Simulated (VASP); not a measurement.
VASP runs on PdIn (CsCl type) share one base input (PBE GGA, plane waves, VASP's PBE PAW potentials (set 64)) and change the settings named in each case.

POSCAR:
```
PdIn
1
    3.2500000000     0.0000000000     0.0000000000
    0.0000000000     3.2500000000     0.0000000000
    0.0000000000     0.0000000000     3.2500000000
In Pd
1 1
Direct
  0.5000000000   0.5000000000   0.5000000000
  0.0000000000   0.0000000000   0.0000000000
```

### INCAR
```
! general
SYSTEM   =  PdIn
PREC     =  Accurate
ENCUT    =  550
LREAL    =  .FALSE.
LASPH    =  .TRUE.

! electronic loop
EDIFF    =  1E-7
NELM     =  100
ALGO     =  Normal
LMAXMIX  =  4

! smearing
ISMEAR   =  1
SIGMA    =  0.1

! functional
GGA      =  PE

! ions
ISIF     =  2

! output
LWAVE    =  .FALSE.
LCHARG   =  .FALSE.
```

KPOINTS:
```
Automatic mesh
0
Gamma
10 10 10
0 0 0
```

POTCAR, in this order: In_d Pd (PBE.64 set). Program: vasp_std.

```json
[
 {"change": "base run", "P (GPa)": "6.77", "electronic steps": "13"},
 {"change": "NBANDS = 13, NEDOS = 601", "P (GPa)": "6.78", "electronic steps": "14"},
 {"change": "NBANDS = 14, NEDOS = 601", "P (GPa)": "6.77", "electronic steps": "13"},
 {"change": "NBANDS = 16, NEDOS = 601", "P (GPa)": "6.77", "electronic steps": "13"},
 {"change": "NBANDS = 20, NEDOS = 601", "P (GPa)": "6.77", "electronic steps": "14"},
 {"change": "NBANDS = 28, NEDOS = 601", "P (GPa)": "6.78", "electronic steps": "13"},
 {"change": "NBANDS = 44, NEDOS = 601", "P (GPa)": "6.77", "electronic steps": "12"},
 {"change": "NBANDS = 76, NEDOS = 601", "P (GPa)": "6.77", "electronic steps": "12"},
 {"change": "NBANDS = 140, NEDOS = 601", "P (GPa)": "6.78", "electronic steps": "14"}
]
```

The compound is PdIn in the CsCl type structure. The cell was not relaxed at this level. The electron count is odd and the run is not spin-polarised, which forces a metal.
